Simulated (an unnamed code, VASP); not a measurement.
**Cross-check of GaP between VASP and the unnamed code**

Aim: how closely do two programs agree when they are given the same cell, functional and k mesh? The cell is taken from a series of runs on this material, whose earlier steps may have relaxed, scaled, displaced or heated it; both programs get it as it stands.

Program: the unnamed code. Level of theory: plane waves, with VASP 6.6.1 beside it; PBEsol. Results are calculated unless marked as measured.

**1. Set-up**

The structure is hexagonal, space group P6_3mc (No. 186). The conventional cell has a = 3.850 Å, b = 3.850 Å, c = 6.287 Å, α = 90.00°, β = 90.00°, γ = 120.00°. Nearest to Ga lie 4 P at 2.36 Å. P has 4 Ga at 2.36 Å nearest. Farther neighbours are not listed.

Structure file:

```xyz
4
Lattice="3.8500 0.0000 0.0000 -1.9250 3.3342 0.0000 0.0000 0.0000 6.2870" Properties=species:S:1:pos:R:3 pbc="T T T"
Ga    0.0000    2.2228    0.0000
Ga    1.9250    1.1114    3.1435
P     0.0000    2.2228    2.3576
P     1.9250    1.1114    5.5011
```

**2. VASP: relaxation of cell and atoms, PBEsol, pair 1**

The relaxed volume is the usual yardstick between codes: in a stiff, nearly cubic crystal its relative difference is about their pressure difference at one cell divided by the bulk modulus.

Lines of VASP's logs that name or quote its potential files are left out.

File INCAR:

```
SYSTEM = GaP
PREC = Accurate
ENCUT = 500
EDIFF = 1E-07
NELM = 120
ISMEAR = -1
SIGMA = 0.02
LREAL = .FALSE.
ALGO = Normal
GGA = PS
NBANDS = 24
LORBIT = 11
LWAVE = .FALSE.
LCHARG = .FALSE.
ISIF = 3
IBRION = 2
NSW = 80
EDIFFG = -0.005
LASPH = .TRUE.
GGA_COMPAT = .FALSE.
NELMIN = 4
EFERMI = MIDGAP
KPAR = 4
```

File POSCAR:

```
GaP
1.0
    3.8500000000      0.0000000000      0.0000000000
   -1.9250000000      3.3341978000      0.0000000000
    0.0000000000      0.0000000000      6.2870236700
Ga P
2 2
Direct
    0.3333333433      0.6666666767      0.0000000000
    0.6666666767      0.3333333433      0.5000000000
    0.3333333433      0.6666666767      0.3750000000
    0.6666666767      0.3333333433      0.8750000000
```

File KPOINTS:

```
Automatic mesh
0
Gamma
10 10 5
0 0 0
```

Potentials, in the order of the species: Ga_d and P (PBE family, release 64).

On the command line:

```sh
$ mpirun -np 4 vasp_std
```

Numbers of over 12 decimals in the logs are rounded to 6 here.

What it wrote:

```text
[banner, memory and clock lines left out]
running    4 mpi-ranks, on    1 nodes
 distrk:  each k-point on    1 cores,    4 groups
 distr:  one band on    1 cores,    1 groups

 POSCAR found type information on POSCAR GaP
 POSCAR found :  2 types and       4 ions
|                                                                             |
|               ----> ADVICE to this user running VASP <----                  |
|                                                                             |
|     You enforced a specific xc type in the INCAR file but a different       |
|     [... a line on the potential file left out ...]
|     I HOPE YOU KNOW WHAT YOU ARE DOING!                                     |
|                                                                             |

 LDA part: xc-table for (Slater+PW92), standard interpolation
 POSCAR, INCAR and KPOINTS ok, starting setup
 FFT: planning ... GRIDC
 FFT: planning ... GRID_SOFT
 FFT: planning ... GRID
 WAVECAR not read
 entering main loop
       N       E                     dE             d eps       ncg     rms          rms(c)
DAV:   1     0.236015956426E+03    0.23602E+03   -0.17058E+04  2048   0.218E+03
DAV:   2     0.527738748881E+01   -0.23074E+03   -0.22412E+03  2240   0.468E+02
DAV:   3    -0.196574280063E+02   -0.24935E+02   -0.24764E+02  2480   0.121E+02
DAV:   4    -0.203682199946E+02   -0.71079E+00   -0.71011E+00  2480   0.225E+01
DAV:   5    -0.203877862570E+02   -0.19566E-01   -0.19560E-01  2648   0.321E+00    0.588E+00
DAV:   6    -0.198885539083E+02    0.49923E+00   -0.92817E-01  2888   0.152E+01    0.352E+00
DAV:   7    -0.198145601190E+02    0.73994E-01   -0.38043E-01  2520   0.371E+00    0.129E+00
DAV:   8    -0.198108969041E+02    0.36632E-02   -0.69428E-02  2624   0.353E+00    0.216E-01
DAV:   9    -0.198104634071E+02    0.43350E-03   -0.93318E-03  2592   0.182E+00    0.702E-02
DAV:  10    -0.198104900168E+02   -0.26610E-04   -0.11749E-03  2832   0.401E-01    0.307E-02
DAV:  11    -0.198105731049E+02   -0.83088E-04   -0.22857E-04  2752   0.118E-01    0.243E-02
DAV:  12    -0.198105687574E+02    0.43475E-05   -0.20138E-05  2496   0.441E-02    0.206E-02
DAV:  13    -0.198105676734E+02    0.10840E-05   -0.26537E-06  2760   0.740E-03    0.906E-03
DAV:  14    -0.198105664637E+02    0.12097E-05   -0.73943E-06  2888   0.322E-02    0.657E-03
DAV:  15    -0.198105665556E+02   -0.91912E-07   -0.64741E-07  2432   0.510E-03
   1 F= -.19810567E+02 E0= -.19810567E+02  d E =-.198106E+02
[...]
2 F= -.19812494E+02 E0= -.19812494E+02  d E =-.192749E-02
[...]
3 F= -.19812762E+02 E0= -.19812762E+02  d E =-.219574E-02
[...]
4 F= -.19813205E+02 E0= -.19813205E+02  d E =-.442613E-03
 trial-energy change:   -0.000443  1 .order   -0.000441   -0.000628   -0.000254
 step:   1.5701(harm=  1.5921)  dis= 0.00397  next Energy=   -19.813289 (dE=-0.527E-03)
 bond charge predicted
       N       E                     dE             d eps       ncg     rms          rms(c)
DAV:   1    -0.198135067726E+02   -0.30188E-03   -0.23982E-02  2440   0.107E+00    0.979E-02
DAV:   2    -0.198133732322E+02    0.13354E-03   -0.11038E-03  3176   0.392E-01    0.552E-02
DAV:   3    -0.198132897939E+02    0.83438E-04   -0.17209E-04  2968   0.142E-01    0.125E-02
DAV:   4    -0.198132898993E+02   -0.10541E-06   -0.38397E-05  2280   0.520E-02    0.714E-03
DAV:   5    -0.198132898392E+02    0.60101E-07   -0.30683E-06  2720   0.168E-02    0.472E-03
DAV:   6    -0.198132897185E+02    0.12067E-06   -0.42878E-07  2120   0.715E-03    0.644E-04
DAV:   7    -0.198132897284E+02   -0.98880E-08   -0.88345E-08  1224   0.244E-03
   5 F= -.19813290E+02 E0= -.19813290E+02  d E =-.527429E-03
 curvature:  -0.87 expect dE=-0.526E-06 dE for cont linesearch -0.363E-07
 trial: gam=-0.00235 g(F)=  0.651E-07 g(S)=  0.540E-06 ort = 0.550E-05 (trialstep = 0.107E+01)
 search vector abs. value=  0.583E-06
 reached required accuracy - stopping structural energy minimisation
```

Hardware: 4 MPI ranks of AMD EPYC 9R45 (Zen 5), shared host.

From OUTCAR (step 2):

```text
ion  position               nearest neighbor table
   1  0.333  0.667  0.000-   4 2.36   3 2.36   4 2.36   4 2.36
   2  0.667  0.333  0.500-   3 2.36   4 2.36   3 2.36   3 2.36
   3  0.333  0.667  0.375-   2 2.36   1 2.36   2 2.36   2 2.36
   4  0.667  0.333  0.875-   1 2.36   2 2.36   1 2.36   1 2.36

  LATTYP: Found a hexagonal cell.
 ALAT       =     3.8500000000
 C/A-ratio  =     1.6329931610

 Subroutine GETGRP returns: Found 12 space group operations
 (whereof  6 operations were pure point group operations)

The static configuration has the point symmetry C_3v.
 The point group associated with its full space group is C_6v.

 Found     42 irreducible k-points:

   k-points           NKPTS =     42   k-points in BZ     NKDIM =     42   number of bands    NBANDS=     24

   dimension x,y,z NGX =    28 NGY =   28 NGZ =   48
   dimension x,y,z NGXF=    56 NGYF=   56 NGZF=   96

   ENCUT  =  500.0 eV  36.75 Ry    6.06 a.u.   7.02  7.02 11.46*2*pi/ulx,y,z

   NELECT =      36.0000    total number of electrons

 k-points in reciprocal lattice and weights: Automatic mesh
   0.00000000  0.00000000  0.00000000       0.002
   0.10000000  0.00000000  0.00000000       0.012
   0.20000000  0.00000000  0.00000000       0.012
   0.30000000 -0.00000000  0.00000000       0.012
   0.40000000 -0.00000000  0.00000000       0.012
   0.50000000  0.00000000  0.00000000       0.006
   0.10000000  0.10000000  0.00000000       0.012
   0.20000000  0.10000000  0.00000000       0.024
   0.30000000  0.10000000  0.00000000       0.024
[...]
0.40000000  0.20000000  0.40000000       0.024
   0.30000000  0.30000000  0.40000000       0.024

 average (electrostatic) potential at core
       1 -65.1334       2 -65.1334       3 -83.3225       4 -83.3225

 E-fermi :   5.3976

 k-point     1 :       0.0000    0.0000    0.0000
  band No.  band energies     occupation
    ...
     14       3.4798      2.00000
     15       3.4798      2.00000
     16       4.5611      2.00000
     17       4.7498      2.00000
     18       4.7498      2.00000
     19       6.0454      0.00000
     20       6.5768      0.00000
     21       8.3289      0.00000
     22       8.3289      0.00000
     23       8.7136      0.00000
    ...

 k-point     2 :       0.1000    0.0000    0.0000
  band No.  band energies     occupation
    ...
     14       2.6049      2.00000
     15       3.2617      2.00000
     16       3.8180      2.00000
     17       4.4260      2.00000
     18       4.6087      2.00000
     19       6.7335      0.00000
     20       7.1500      0.00000
     21       8.2365      0.00000
     22       8.5881      0.00000
     23       9.0068      0.00000
    ...

 k-point     3 :       0.2000    0.0000    0.0000
  band No.  band energies     occupation
    ...
     14       1.2504      2.00000
     15       2.3170      2.00000
     16       2.7997      2.00000
     17       3.9910      2.00000
     18       4.2589      2.00000
     19       6.8309      0.00000
     20       7.6829      0.00000
     21       8.9902      0.00000
     22       9.1045      0.00000
     23       9.1072      0.00000
    ...

  Total       -0.0042831     -0.0042831     -0.0028424      0.0000000      0.0000000      0.0000000
  in kB       -0.0854211     -0.0854211     -0.0566895      0.0000000      0.0000000      0.0000000
  external PRESSURE =      -0.0758439 kB  Pullay stress =       0.0000000 kB

  energy-cutoff  :      500.00
  volume of cell :       80.33
      direct lattice vectors                 reciprocal lattice vectors
     3.831931070  0.000000000  0.000000000     0.260965028  0.150668230  0.000000000
    -1.915965535  3.318549648 -0.000000000     0.000000000  0.301336459  0.000000000
     0.000000000  0.000000000  6.317313148     0.000000000  0.000000000  0.158295145

 POSITION                                       TOTAL-FORCE (eV/Angst)
 -----------------------------------------------------------------------------------
      0.00000      2.21237      0.00348        -0.000000     -0.000000      0.000581
      1.91597      1.10618      3.16213        -0.000000     -0.000000      0.000581
      0.00000      2.21237      2.36552         0.000000      0.000000     -0.000581
      1.91597      1.10618      5.52417        -0.000000      0.000000     -0.000581
 -----------------------------------------------------------------------------------
    total drift:                               -0.000010     -0.000016     -0.000260

  FREE ENERGIE OF THE ION-ELECTRON SYSTEM (eV)
  ---------------------------------------------------
  free  energy   TOTEN  =       -19.8132897284 eV

  energy  without entropy=      -19.8132897284  energy(sigma->0) =      -19.81328973

 reached required accuracy - stopping structural energy minimisation

 total charge
# of ion       s       p       d       tot
------------------------------------------
    1        0.863   0.860  10.014  11.738
    2        0.863   0.860  10.014  11.738
    3        1.017   1.514   0.000   2.530
    4        1.017   1.514   0.000   2.530
--------------------------------------------------
tot          3.760   4.748  20.028  28.536

[... 3 further parts left out ...]
```

The run keeps the 12 symmetry operations of its start, so it cannot find a distortion of lower symmetry.

**3. The unnamed code: relaxation of cell and atoms, PBEsol, pair 1**

The unnamed code runs on its PAW soft_1 files.

The same cell, functional, mesh and smearing now go to the unnamed code.

File input.yaml:

```yaml
crystal:
  lattice:
    - [3.85, 0.0, 0.0]
    - [-1.925, 3.3341978, 0.0]
    - [0.0, 0.0, 6.28702367]
  atoms:
    - { symbol: Ga, position: [0.33333333, 0.66666667, 0.0] }
    - { symbol: Ga, position: [0.66666667, 0.33333333, 0.5] }
    - { symbol: P, position: [0.33333333, 0.66666667, 0.375] }
    - { symbol: P, position: [0.66666667, 0.33333333, 0.875] }
kpoints:
  mp_grid: { grid: [10, 10, 5] }
scf:
  occupations: { method: fermi_dirac, width: 0.02 }
hamiltonian:
  xc: pbesol
  pseudopotentials: { kind: paw, paw: { folder: soft_1 }, xc_functional: pbe }
basis:
  ecutwfc: 600
output:
  forces: true
  stress: true
relax:
  f_tol: 0.005
  max_steps: 70
  cell: { stress_tol: 0.02, p_target: 0 }
```

On the command line:

```sh
$ dft run input.yaml --threads 4 --pin off --max-ram 10240MiB --backend cpu --events-out ev --progress --plain --runs-dir out
```

What it wrote:

```text
Engine: dft, aarch64-unknown-linux-gnu
Pseudopotentials: kind: paw
Pseudopotential: Ga, paw, valence charge 13, recommended cutoff 420 eV (normal), soft_1/Ga.paw
Pseudopotential: P, paw, valence charge 5, recommended cutoff 420 eV (normal), soft_1/P.paw
Functional definition: PBEsol
  exchange = pbesol_x
  correlation = pbesol_c
Crystal: 4 atoms, lattice volume = 80.704 Å³
Basis set: ecut = 600 eV, 2731 PW (Γ), exchange–correlation on 64×64×108 points (8 copies of the dense FFT grid, shifted against one another)
Bands: 22, of which v1, the nominal top of the filled ones, is band 18 counted from 1 (17 counted from 0)
Symmetry: 12 space group operations
Space group: P63mc (ITA 186), of the structure as read, at distance tolerance 4.3e-5 Å
k-points: 42 of 500 (time reversal used)
Non-local potential: Ga, projectors of the file, l = 0: 2, l = 1: 2, l = 2: 3, l = 3: 1
Non-local potential: P, projectors of the file, l = 0: 2, l = 1: 2, l = 2: 1
PAW form: soft (Blöchl's): semilocal exchange-correlation on the pseudo side does not see the compensation charge
PAW frozen core: Ga, regenerated for the run's functional, and the local potential with it (the file was generated under x = pbe(κ = 0.804, μ = 0.219515), c = pbe(β = 0.066725))
PAW frozen core: P, regenerated for the run's functional, and the local potential with it (the file was generated under x = pbe(κ = 0.804, μ = 0.219515), c = pbe(β = 0.066725))
PAW one-centre angular grid: Ga, 590 points (default); XC on 64 Gauss nodes
PAW one-centre angular grid: P, 110 points (default); XC on 64 Gauss nodes
Initial density: superposition of atomic densities (chi_scale 0.1, normalization cell, long waves kept (reshape's long-wave potential 0.00 eV rms))
Initial wavefunctions: pseudopotential atomic-orbital guess
Functional: x = pbesol(κ = 0.804, μ = 0.123457), c = pbesol(β = 0.046)
SCF iter   1: F=—  HF=-8968.407873 eV  |F-HF|=—  |Δ(HF+E_count)|=         —  Δρ=4.50e-2  dr2=1.26e0  ethr=3.10e-3  ⟨swp⟩=7.2  Hψ=4982  notcnv=0
preconditioner: auto → Resta (q_TF=auto, 2.385 Å⁻¹)  ε∞=4.3  [insulator: Δε(μ)=1.471 eV  Ē_g=13.707 eV  σ=0.020 eV  W_gap=1.00  n_scr=22 (ndim 8)  ℏωp=24.8 eV  f_vac=0.000  D(μ)=0.00/eV (n_scr^D=0)  ε∞_Penn≈4.3]
SCF iter   2: F=—  HF=-8968.164333 eV  |F-HF|=—  |Δ(HF+E_count)|=   2.44e-1  Δρ=2.59e-2  dr2=3.77e-1  ethr=3.10e-3  ⟨swp⟩=2.0  Hψ=1428  notcnv=0
SCF iter   3: F=—  HF=-8968.108666 eV  |F-HF|=—  |Δ(HF+E_count)|=   5.57e-2  Δρ=5.26e-3  dr2=2.18e-2  ethr=1.05e-3  ⟨swp⟩=2.0  Hψ=1848  notcnv=0
SCF iter   4: F=—  HF=-8968.088132 eV  |F-HF|=—  |Δ(HF+E_count)|=   2.05e-2  Δρ=1.98e-3  dr2=5.18e-3  ethr=6.05e-5  ⟨swp⟩=3.0  Hψ=1989  notcnv=0
SCF iter   5: F=—  HF=-8968.088453 eV  |F-HF|=—  |Δ(HF+E_count)|=   3.21e-4  Δρ=8.75e-4  dr2=7.27e-4  ethr=1.44e-5  ⟨swp⟩=2.1  Hψ=1812  notcnv=0
SCF iter   6: F=—  HF=-8968.089135 eV  |F-HF|=—  |Δ(HF+E_count)|=   6.83e-4  Δρ=1.15e-4  dr2=1.47e-5  ethr=2.02e-6  ⟨swp⟩=3.0  Hψ=1839  notcnv=0
SCF iter   7: F=—  HF=-8968.089161 eV  |F-HF|=—  |Δ(HF+E_count)|=   2.61e-5  Δρ=3.65e-5  dr2=8.65e-7  ethr=4.09e-8  ⟨swp⟩=3.0  Hψ=1903  notcnv=0
SCF iter   8: F=-8968.089163 eV  HF=-8968.089163 eV  |F-HF|=5.55e-8  |Δ(HF+E_count)|=   2.06e-6  Δρ=6.42e-6  dr2=3.30e-8  ethr=2.78e-10  ⟨swp⟩=5.2  Hψ=3626  notcnv=0
SCF 1 converged in 8 iterations: F = -8968.089163 eV  dr2 = 3.30e-8
  greatest PAW one-centre occupation: 0.994 electrons in one spin orbital (limit 2), on the Ga atom at site 0 (counted from 0), in its partial waves of l = 2
relax step   1: F+E_penalty+E_count = -8968.08916334 eV  Δ(F+E_penalty+E_count) = +0.000e0 eV  max|allowed force component| = 1.391e-2 eV/Å  Δτ_max = 0.0000 Å  P = -0.285 GPa  Ω = 80.704 Å³  (8 SCF iters, dr2 threshold 1.00e-7 eV, accepted)
[...]
relax step   2: F+E_penalty+E_count = -8968.09125436 eV  Δ(F+E_penalty+E_count) = -2.091e-3 eV  max|allowed force component| = 4.562e-2 eV/Å  Δτ_max = 0.0070 Å  P = -0.112 GPa  Ω = 80.505 Å³  energy of the carried Pulay correction = +2.062e-6 eV  (4 SCF iters, dr2 threshold 4.00e-7 eV, accepted)
[...]
relax step   3: F+E_penalty+E_count = -8968.09165228 eV  Δ(F+E_penalty+E_count) = -3.979e-4 eV  max|allowed force component| = 1.708e-2 eV/Å  Δτ_max = 0.0026 Å  P = -0.041 GPa  Ω = 80.447 Å³  energy of the carried Pulay correction = +2.659e-6 eV  (4 SCF iters, dr2 threshold 1.33e-7 eV, accepted)
[...]
relax step   4: F+E_penalty+E_count = -8968.09168670 eV  Δ(F+E_penalty+E_count) = -3.442e-5 eV  max|allowed force component| = 2.139e-4 eV/Å  Δτ_max = 0.0008 Å  P = +0.001 GPa  Ω = 80.410 Å³  energy of the carried Pulay correction = +3.050e-6 eV  (5 SCF iters, dr2 threshold 1.82e-8 eV, accepted)
[...]
relax step   5: F+E_penalty+E_count = -8968.09168409 eV  Δ(F+E_penalty+E_count) = +2.611e-6 eV  max|allowed force component| = 2.059e-4 eV/Å  Δτ_max = 0.0000 Å  P = +0.001 GPa  Ω = 80.410 Å³  stress off target by 1.93e-3 GPa  SCF on the basis re-selected at this cell (its energy is not comparable with the rows above)  (6 SCF iters)
basis re-selected at this cell: Δ(F+E_penalty+E_count) = +2.611e-6 eV, ΔP = -0.000 GPa vs the last step (what re-selecting the basis moved, of the pressure what is left beyond the Pulay correction that the steps carried, after the strain that the cell walked since its last selection, with what the two solves' SCF thresholds leave and, on support functions, any second-order correction that the steps lacked; it is no m [...]
SCF converged after 6 iterations
Free energy (F): -8968.091684 eV
Harris-Foulkes:  -8968.091684 eV  (|F-HF|=3.64e-12)
Internal energy: -8968.091684 eV  (E = F + TS)
E sigma→0 (E₀):  -8968.091684 eV
Fermi energy:    7.820610 eV
--- Per-component energies (eV) ---
  E_band       = -118.733177
  E_kinetic    = 361.546187
  E_local      = -3349.673758  (includes V_loc(G=0)·N_el)
  E_nonlocal   = -117.807272
  E_hartree    = 2027.080602
  E_xc         = -270.323239
  E_vxc        = -234.715094  (∫ρ·V_xc dr)
  E_paw        = -4991.992731  (= ΣΔE_a)
  E_vpaw       = -832.244406  (= ΣTr[D̂ρ^β])
  E_aug_tail   = -0.000029  (compensation charges beyond the density's cutoff)
  E_ewald      = -2628.739595
  E_core_change = 1.818150  (= ΣΔE_core)
  E_smearing   = -0.000000  (= −TS)
  E_closure    = 0.000000  (closes the sum)
  Σ components = -8968.091684   (vs F -8968.091684, Δ=0.00e0)
--- Forces (eV/Å), atoms counted from 1 ---
  atom   1  Ga    -0.00000000    -0.00000000    -0.00020590
  atom   2  Ga     0.00000000     0.00000000    -0.00020590
  atom   3  P      0.00000000     0.00000000     0.00020598
  atom   4  P     -0.00000000    -0.00000000     0.00020598
  max |Σ_I F_I| component: 1.57e-7 eV/Å
--- Stress (GPa, compression-positive) ---
        0.000269      -0.000000       0.000000
       -0.000000       0.000269       0.000000
        0.000000       0.000000       0.001930
  P = ⅓ Tr σ = 0.0008 GPa (0.008 kbar)
--- Relaxed structure (4 steps of the walk, 4 accepted, 1 SCFs on fresh bases) ---
  F+E_penalty+E_count = -8968.09168409 eV   max|allowed force component| = 2.059e-4 eV/Å   (the final SCF, on the basis selected at the relaxed cell)
  cell:  # Å, volume = 80.4097 Å³
    - [3.833133, 0.0, 0.0]
    - [-1.916566, 3.319590, 0.0]
    - [0, 0, 6.319313]
  atoms:
    - { symbol: Ga, position: [0.333333, 0.666667, 0.000561007] }
    - { symbol: Ga, position: [0.666667, 0.333333, 0.500561] }
    - { symbol: P, position: [0.333333, 0.666667, 0.374439] }
    - { symbol: P, position: [0.666667, 0.333333, 0.874439] }
```

Together with a second run for the bands and any earlier pass of the relaxation (not shown), it took 35 s on 4 threads of Arm Neoverse N1, shared host.

**4. Side by side**

Known differences besides the potentials themselves: the cutoff is 600 eV in the unnamed code and 500 eV in VASP; the unnamed code makes its cores anew for this functional, VASP keeps those of its PBE data sets; the unnamed code adds a Pulay correction to the stress that steers its cell, VASP none. Total energies have different zeros and are not compared.

Both answers:

```tsv
quantity	unnamed code	VASP	difference
volume (Å³)	80.41	80.33	+0.09 %
edge a after relaxation, in the typed setting (Å)	3.833	3.832	+0.03 %
edge c after relaxation, in the typed setting (Å)	6.319	6.317	+0.03 %
```

(Continued in part 2 of 2.)

[Lines on the potential files, build, host, timing and source positions are cut from VASP's logs without a mark.]

[Logs are printed without paths, hosts, clocks, repeated set-up lines and the standing remarks that a program may print on its own settings, such as how far it seeks lower states.]

[Hosts, paths, dates, database ids (printed as entryN), source tags and the programs' standing remarks are cut or masked in the printed files.]

[VASP runs that did not converge can be left out without a line of their own.]
